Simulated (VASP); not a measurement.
# LaMg2: accuracy against cost in the smearing and speed settings, part 4 of 5

A convergence test on LaMg2: the smearing and speed settings. The series runs use r2SCAN. The start is a cell from a database of measured crystal structures.

VASP 6.6.1; r2SCAN; plane waves and PAW (La, Mg).

Still holding for the runs below: The k-mesh is coarse for a metal.

So far. Step 18 (Speed settings: KPAR = 2, NCORE = 4): Against the first of the series the energy stays within 0.01 meV an atom and the pressure within 0.01 GPa, after 15 cycles in 41 s.

## Step 19: Speed settings: KPAR = 8, NCORE = 1

File INCAR:

```
SYSTEM = LaMg2
PREC = Accurate
ENCUT = 400
EDIFF = 1E-06
NELM = 100
ISMEAR = -1
SIGMA = 0.05
LREAL = .FALSE.
ALGO = Normal
METAGGA = R2SCAN
LASPH = .TRUE.
NBANDS = 21
LORBIT = 11
LWAVE = .FALSE.
LCHARG = .FALSE.
KPAR = 8
NCORE = 1
ISIF = 2
```

File POSCAR:

```
LaMg2
1.0
    0.0000000000      4.4050000000      4.4050000000
    4.4050000000      0.0000000000      4.4050000000
    4.4050000000      4.4050000000      0.0000000000
La Mg
2 4
Direct
    0.7500000000      0.7500000000      0.7500000000
    0.5000000000      0.5000000000      0.5000000000
    0.1250000000      0.1250000000      0.1250000000
    0.6250000000      0.1250000000      0.1250000000
    0.1250000000      0.1250000000      0.6250000000
    0.1250000000      0.6250000000      0.1250000000
```

File KPOINTS:

```
Automatic mesh
0
Gamma
5 5 5
0 0 0
```

Potentials, in the order of the species: La and Mg (PBE family, release 64).

Launch:

```bash
> mpirun -np 8 vasp_std
```

Log:

```text
[... set-up lines as in an earlier step ...]
 entering main loop
       N       E                     dE             d eps       ncg     rms          rms(c)
DAV:   1     0.232780485643E+03    0.23278E+03   -0.93206E+03   420   0.133E+03
DAV:   2    -0.259985640729E+02   -0.25878E+03   -0.25421E+03   700   0.301E+02
DAV:   3    -0.798000907805E+02   -0.53802E+02   -0.53004E+02   682   0.164E+02
DAV:   4    -0.837885273454E+02   -0.39884E+01   -0.38477E+01   840   0.431E+01
DAV:   5    -0.842470215180E+02   -0.45849E+00   -0.43211E+00   712   0.129E+01    0.432E+00
DAV:   6    -0.769370840679E+02    0.73099E+01   -0.77963E+00   768   0.122E+01    0.237E+00
DAV:   7    -0.770240212651E+02   -0.86937E-01   -0.88388E-01   832   0.563E+00    0.197E+00
DAV:   8    -0.770941914834E+02   -0.70170E-01   -0.10844E+00   760   0.650E+00    0.119E+00
DAV:   9    -0.770482590482E+02    0.45932E-01   -0.18275E-01   784   0.300E+00    0.437E-01
[... 1 cycle as in an earlier step ...]
DAV:  11    -0.770412478863E+02   -0.16654E-03   -0.38239E-03   752   0.474E-01    0.337E-02
DAV:  12    -0.770411805824E+02    0.67304E-04   -0.62346E-04   760   0.146E-01    0.132E-02
DAV:  13    -0.770411882380E+02   -0.76555E-05   -0.27634E-05   704   0.358E-02    0.830E-03
DAV:  14    -0.770411833408E+02    0.48972E-05   -0.25613E-05   672   0.254E-02    0.183E-03
DAV:  15    -0.770411824768E+02    0.86394E-06   -0.10749E-06   384   0.110E-02
   1 F= -.77041182E+02 E0= -.77028359E+02  d E =-.256478E-01
```

It took 65 s on 8 MPI ranks of Intel Xeon Platinum 8488C (Sapphire Rapids), shared host; peak memory 2.5 GiB; 8.2 min of CPU time.

Parts of OUTCAR (step 19):

```text
  Total       -0.4203660     -0.4203660     -0.4203660      0.0000000      0.0000000     -0.0000000
  in kB       -3.9397664     -3.9397664     -3.9397664      0.0000000      0.0000000     -0.0000000
  external PRESSURE =      -3.9397664 kB  Pullay stress =       0.0000000 kB

 POSITION                                       TOTAL-FORCE (eV/Angst)
 -----------------------------------------------------------------------------------
      6.60750      6.60750      6.60750         0.000000      0.000000      0.000000
      4.40500      4.40500      4.40500        -0.000000      0.000000     -0.000000
      1.10125      1.10125      1.10125        -0.000000     -0.000000     -0.000000
      1.10125      3.30375      3.30375        -0.000000     -0.000000     -0.000000
      3.30375      3.30375      1.10125        -0.000000     -0.000000     -0.000000
      3.30375      1.10125      3.30375        -0.000000     -0.000000     -0.000000
 -----------------------------------------------------------------------------------
    total drift:                               -0.000000     -0.000000     -0.000000

  FREE ENERGIE OF THE ION-ELECTRON SYSTEM (eV)
  ---------------------------------------------------
  free  energy   TOTEN  =       -77.0411824768 eV

  energy  without entropy=      -77.0155347089  energy(sigma->0) =      -77.02835859

[... 2 parts as in an earlier step ...]

[... 1 further part left out ...]
[key lines of the parts left out:]
E-fermi :   4.6761
```

Against the first of the series the energy stays within 0.01 meV an atom and the pressure within 0.01 GPa, after 15 cycles in 65 s.

## Step 20: Speed settings: LREAL = Auto

Edit INCAR of step 19 so:

```diff
@@ -7,3 +7,3 @@
 SIGMA = 0.05
-LREAL = .FALSE.
+LREAL = Auto
 ALGO = Normal
@@ -16,3 +16,2 @@
 KPAR = 8
-NCORE = 1
 ISIF = 2
```

POSCAR is that of step 19.

KPOINTS is that of step 19.

Launch:

```bash
> mpirun -np 8 vasp_std
```

Log:

```text
[banner, memory and clock lines left out]
running    8 mpi-ranks, on    1 nodes
[...]
[... a notice as in an earlier step ...]

|                                                                             |
|               ----> ADVICE to this user running VASP <----                  |
|                                                                             |
|     You have a (more or less) 'small supercell' and for smaller cells       |
|     it is recommended to use the reciprocal-space projection scheme!        |
|     The real-space optimization is not efficient for small cells and it     |
|     is also less accurate ...                                               |
|     Therefore, set LREAL=.FALSE. in the INCAR file.                         |
|                                                                             |

 [... a notice as in an earlier step ...]

 LDA part: xc-table for (None), standard interpolation
 POSCAR, INCAR and KPOINTS ok, starting setup
[...]
entering main loop
       N       E                     dE             d eps       ncg     rms          rms(c)
DAV:   1     0.232780366767E+03    0.23278E+03   -0.93206E+03   420   0.133E+03
DAV:   2    -0.259951823963E+02   -0.25878E+03   -0.25420E+03   700   0.301E+02
DAV:   3    -0.797998693840E+02   -0.53805E+02   -0.53007E+02   682   0.164E+02
DAV:   4    -0.837885551771E+02   -0.39887E+01   -0.38482E+01   840   0.431E+01
[...]
DAV:  13    -0.770414142535E+02   -0.76926E-05   -0.27648E-05   704   0.358E-02    0.830E-03
DAV:  14    -0.770414093962E+02    0.48573E-05   -0.25577E-05   672   0.254E-02    0.185E-03
DAV:  15    -0.770414085211E+02    0.87510E-06   -0.10840E-06   384   0.110E-02
   1 F= -.77041409E+02 E0= -.77028586E+02  d E =-.256456E-01
```

Wall time 75 s (8 MPI ranks); peak memory 2.5 GiB.

OUTCAR, selected parts (step 20):

```text
  Total       -0.4232266     -0.4232266     -0.4232266      0.0000000      0.0000000     -0.0000000
  in kB       -3.9665758     -3.9665758     -3.9665758      0.0000000      0.0000000     -0.0000000
  external PRESSURE =      -3.9665758 kB  Pullay stress =       0.0000000 kB

  FREE ENERGIE OF THE ION-ELECTRON SYSTEM (eV)
  ---------------------------------------------------
  free  energy   TOTEN  =       -77.0414085211 eV

  energy  without entropy=      -77.0157628853  energy(sigma->0) =      -77.02858570

[... 3 parts as in an earlier step ...]

[... 1 further part left out ...]
[key lines of the parts left out:]
E-fermi :   4.6761
```

Against the first of the series the energy moves by -0.04 meV an atom while the pressure stays within 0.01 GPa, after 15 cycles in 75 s.

## Step 21: Speed settings: NSIM = 1

Edit INCAR of step 20 so:

```diff
@@ -7,3 +7,3 @@
 SIGMA = 0.05
-LREAL = Auto
+LREAL = .FALSE.
 ALGO = Normal
@@ -17 +17,2 @@
 ISIF = 2
+NSIM = 1
```

POSCAR is that of step 20.

KPOINTS is that of step 20.

Launch:

```bash
> mpirun -np 8 vasp_std
```

Log:

```text
[... set-up lines as in an earlier step ...]
 entering main loop
       N       E                     dE             d eps       ncg     rms          rms(c)
DAV:   1     0.283100179926E+03    0.28310E+03   -0.86209E+03   420   0.133E+03
DAV:   2     0.175107581287E+02   -0.26559E+03   -0.25696E+03   562   0.342E+02
DAV:   3    -0.698127070323E+02   -0.87323E+02   -0.84437E+02   654   0.224E+02
DAV:   4    -0.812929652891E+02   -0.11480E+02   -0.10936E+02   790   0.106E+02
[...]
DAV:  14    -0.770411790503E+02   -0.47474E-06   -0.43739E-05   632   0.755E-02    0.330E-03
DAV:  15    -0.770411806113E+02   -0.15609E-05   -0.12854E-05   404   0.298E-02    0.158E-03
DAV:  16    -0.770411814965E+02   -0.88524E-06   -0.43749E-06   350   0.299E-02
   1 F= -.77041181E+02 E0= -.77028358E+02  d E =-.256478E-01
```

The job ended after 70 s (8 MPI ranks; peak memory 2.4 GiB; 8.8 min of CPU time).

From OUTCAR (step 21):

```text
  Total       -0.4221963     -0.4221963     -0.4221963      0.0000000     -0.0000000      0.0000000
  in kB       -3.9569200     -3.9569200     -3.9569200      0.0000000     -0.0000000      0.0000000
  external PRESSURE =      -3.9569200 kB  Pullay stress =       0.0000000 kB

 POSITION                                       TOTAL-FORCE (eV/Angst)
 -----------------------------------------------------------------------------------
      6.60750      6.60750      6.60750         0.000000      0.000000      0.000000
      4.40500      4.40500      4.40500        -0.000000     -0.000000     -0.000000
      1.10125      1.10125      1.10125         0.000000     -0.000000      0.000000
      1.10125      3.30375      3.30375         0.000000     -0.000000      0.000000
      3.30375      3.30375      1.10125         0.000000     -0.000000      0.000000
      3.30375      1.10125      3.30375         0.000000     -0.000000      0.000000
 -----------------------------------------------------------------------------------
    total drift:                               -0.000000     -0.000000     -0.000000

  FREE ENERGIE OF THE ION-ELECTRON SYSTEM (eV)
  ---------------------------------------------------
  free  energy   TOTEN  =       -77.0411814965 eV

  energy  without entropy=      -77.0155337106  energy(sigma->0) =      -77.02835760

[... 2 parts as in an earlier step ...]

[... 1 further part left out ...]
[key lines of the parts left out:]
E-fermi :   4.6762
```

Against the first of the series the energy stays within 0.01 meV an atom and the pressure within 0.01 GPa, after 16 cycles in 70 s.

## Step 22: Speed settings: NSIM = 8

Edit INCAR of step 21 so:

```diff
@@ -17,2 +17,2 @@
 ISIF = 2
-NSIM = 1
+NSIM = 8
```

POSCAR is that of step 21.

KPOINTS is that of step 21.

Launch:

```bash
> mpirun -np 8 vasp_std
```

Log:

```text
[... set-up lines as in an earlier step ...]
 entering main loop
       N       E                     dE             d eps       ncg     rms          rms(c)
DAV:   1     0.194623786828E+03    0.19462E+03   -0.97824E+03   420   0.133E+03
DAV:   2    -0.638195389417E+02   -0.25844E+03   -0.25646E+03   724   0.242E+02
DAV:   3    -0.821515200422E+02   -0.18332E+02   -0.18147E+02   519   0.967E+01
DAV:   4    -0.841982522079E+02   -0.20467E+01   -0.19705E+01   840   0.297E+01
[...]
DAV:  13    -0.770411846585E+02    0.10445E-04   -0.72436E-05   819   0.439E-02    0.614E-03
DAV:  14    -0.770411827070E+02    0.19515E-05   -0.67778E-06   680   0.157E-02    0.147E-03
DAV:  15    -0.770411824558E+02    0.25118E-06   -0.54892E-07   350   0.633E-03
   1 F= -.77041182E+02 E0= -.77028359E+02  d E =-.256477E-01
```

The job ended after 63 s (8 MPI ranks; peak memory 2.6 GiB).

From OUTCAR (step 22):

```text
  Total       -0.4220962     -0.4220962     -0.4220962     -0.0000000      0.0000000     -0.0000000
  in kB       -3.9559816     -3.9559816     -3.9559816     -0.0000000      0.0000000     -0.0000000
  external PRESSURE =      -3.9559816 kB  Pullay stress =       0.0000000 kB

 POSITION                                       TOTAL-FORCE (eV/Angst)
 -----------------------------------------------------------------------------------
      6.60750      6.60750      6.60750         0.000000      0.000000      0.000000
      4.40500      4.40500      4.40500        -0.000000     -0.000000     -0.000000
      1.10125      1.10125      1.10125        -0.000000      0.000000     -0.000000
      1.10125      3.30375      3.30375        -0.000000      0.000000     -0.000000
      3.30375      3.30375      1.10125        -0.000000      0.000000     -0.000000
      3.30375      1.10125      3.30375        -0.000000      0.000000     -0.000000
 -----------------------------------------------------------------------------------
    total drift:                               -0.000000     -0.000000     -0.000000

  FREE ENERGIE OF THE ION-ELECTRON SYSTEM (eV)
  ---------------------------------------------------
  free  energy   TOTEN  =       -77.0411824558 eV

  energy  without entropy=      -77.0155347470  energy(sigma->0) =      -77.02835860

[... 2 parts as in an earlier step ...]

[... 1 further part left out ...]
[key lines of the parts left out:]
E-fermi :   4.6762
```

Against the first of the series the energy stays within 0.01 meV an atom and the pressure within 0.01 GPa, after 15 cycles in 63 s.

## Step 23: Speed settings: ALGO = Fast

Edit INCAR of step 22 so:

```diff
@@ -8,3 +8,3 @@
 LREAL = .FALSE.
-ALGO = Normal
+ALGO = Fast
 METAGGA = R2SCAN
@@ -17,2 +17 @@
 ISIF = 2
-NSIM = 8
```

POSCAR is that of step 22.

KPOINTS is that of step 22.

Launch:

```bash
> mpirun -np 8 vasp_std
```

Log:

```text
[... set-up lines as in an earlier step ...]
 entering main loop
       N       E                     dE             d eps       ncg     rms          rms(c)
[... 5 cycles as in an earlier step ...]
RMM:   6    -0.767953377715E+02    0.74517E+01   -0.55096E+00   698   0.148E+01    0.208E+00
RMM:   7    -0.769859940612E+02   -0.19066E+00   -0.13415E+00   781   0.517E+00    0.149E+00
RMM:   8    -0.769988005000E+02   -0.12806E-01   -0.34746E-01   692   0.469E+00    0.216E-01
RMM:   9    -0.770167607750E+02   -0.17960E-01   -0.19299E-01   780   0.181E+00    0.170E-01
[...]
RMM:  36    -0.770411801048E+02   -0.14342E-05   -0.17442E-05   506   0.223E-02    0.432E-03
RMM:  37    -0.770411812445E+02   -0.11396E-05   -0.12642E-05   496   0.227E-02    0.453E-03
RMM:  38    -0.770411818728E+02   -0.62827E-06   -0.83480E-06   474   0.194E-02
   1 F= -.77041182E+02 E0= -.77028357E+02  d E =-.256494E-01
```

It took 2.7 min on 8 MPI ranks; peak memory 2.6 GiB; 21 min of CPU time.

OUTCAR, selected parts (step 23):

```text
  Total       -0.4208244     -0.4208244     -0.4208244     -0.0000000      0.0000000     -0.0000000
  in kB       -3.9440626     -3.9440626     -3.9440626     -0.0000000      0.0000000     -0.0000000
  external PRESSURE =      -3.9440626 kB  Pullay stress =       0.0000000 kB

 POSITION                                       TOTAL-FORCE (eV/Angst)
 -----------------------------------------------------------------------------------
      6.60750      6.60750      6.60750        -0.000000      0.000000     -0.000000
      4.40500      4.40500      4.40500         0.000000     -0.000000      0.000000
      1.10125      1.10125      1.10125         0.000000      0.000000      0.000000
      1.10125      3.30375      3.30375         0.000000      0.000000      0.000000
      3.30375      3.30375      1.10125         0.000000      0.000000      0.000000
      3.30375      1.10125      3.30375         0.000000      0.000000      0.000000
 -----------------------------------------------------------------------------------
    total drift:                               -0.000000     -0.000000     -0.000000

  FREE ENERGIE OF THE ION-ELECTRON SYSTEM (eV)
  ---------------------------------------------------
  free  energy   TOTEN  =       -77.0411818728 eV

  energy  without entropy=      -77.0155324346  energy(sigma->0) =      -77.02835715

[... 2 parts as in an earlier step ...]

[... 1 further part left out ...]
[key lines of the parts left out:]
E-fermi :   4.6761
```

Against the first of the series the energy stays within 0.01 meV an atom and the pressure within 0.01 GPa, after 38 cycles in 2.7 min.

## Step 24: Speed settings: ISYM = 0

Edit INCAR of step 23 so:

```diff
@@ -8,3 +8,3 @@
 LREAL = .FALSE.
-ALGO = Fast
+ALGO = Normal
 METAGGA = R2SCAN
@@ -17 +17,2 @@
 ISIF = 2
+ISYM = 0
```

POSCAR is that of step 23.

KPOINTS is that of step 23.

Launch:

```bash
> mpirun -np 8 vasp_std
```

Log:

```text
[... set-up lines as in an earlier step ...]
 entering main loop
       N       E                     dE             d eps       ncg     rms          rms(c)
DAV:   1     0.237545333122E+03    0.23755E+03   -0.91053E+03  2646   0.131E+03
DAV:   2    -0.204399816800E+02   -0.25799E+03   -0.25320E+03  4094   0.302E+02
DAV:   3    -0.792288186128E+02   -0.58789E+02   -0.57686E+02  4210   0.165E+02
DAV:   4    -0.837754612098E+02   -0.45466E+01   -0.43668E+01  5292   0.449E+01
[...]
DAV:  25    -0.770411123964E+02    0.57402E-05   -0.35270E-07  2268   0.104E-02    0.390E-02
DAV:  26    -0.770411134018E+02   -0.10054E-05   -0.18617E-07  2268   0.753E-03    0.388E-02
DAV:  27    -0.770411131350E+02    0.26678E-06   -0.11404E-07  2258   0.639E-03
   1 F= -.77041113E+02 E0= -.77028290E+02  d E =-.256453E-01
```

It took 4.2 min on 8 MPI ranks; peak memory 3.3 GiB; 33 min of CPU time.

OUTCAR, selected parts (step 24):

```text
  Total       -0.3661741     -0.3663480     -0.3661643     -0.0001571     -0.0001553     -0.0001951
  in kB       -3.4318673     -3.4334971     -3.4317755     -0.0014724     -0.0014552     -0.0018287
  external PRESSURE =      -3.4323800 kB  Pullay stress =       0.0000000 kB

 POSITION                                       TOTAL-FORCE (eV/Angst)
 -----------------------------------------------------------------------------------
      6.60750      6.60750      6.60750        -0.000111     -0.000017     -0.000164
      4.40500      4.40500      4.40500         0.000026     -0.000103      0.000052
      1.10125      1.10125      1.10125         0.000072      0.000082      0.000079
      1.10125      3.30375      3.30375         0.000064     -0.000019     -0.000019
      3.30375      3.30375      1.10125        -0.000025     -0.000018      0.000070
      3.30375      1.10125      3.30375        -0.000026      0.000074     -0.000018
 -----------------------------------------------------------------------------------
    total drift:                               -0.000147     -0.000201     -0.000184

  FREE ENERGIE OF THE ION-ELECTRON SYSTEM (eV)
  ---------------------------------------------------
  free  energy   TOTEN  =       -77.0411131350 eV

  energy  without entropy=      -77.0154677997  energy(sigma->0) =      -77.02829047

[... 1 part as in an earlier step ...]

[... 2 further parts left out ...]
[key lines of the parts left out:]
E-fermi :   4.6760
```

Against the first of the series the energy moves by +0.01 meV an atom and the pressure by +0.05 GPa, after 27 cycles in 4.2 min.

[end of part 4 of 5]

[Lines on the potential files, build, host, timing and source positions are cut from VASP's logs without a mark.]

[Logs are printed without paths, hosts, clocks, repeated set-up lines and the standing remarks that a program may print on its own settings, such as how far it seeks lower states.]

[Hosts, paths, dates, database ids (printed as entryN), source tags and the programs' standing remarks are cut or masked in the printed files.]

[A measured line is paired with the nearest computed mode of its activity, which favours agreement.]

[In band tables of VASP the shares of atoms and orbitals are scaled to a sum of 1 inside the atoms' spheres.]
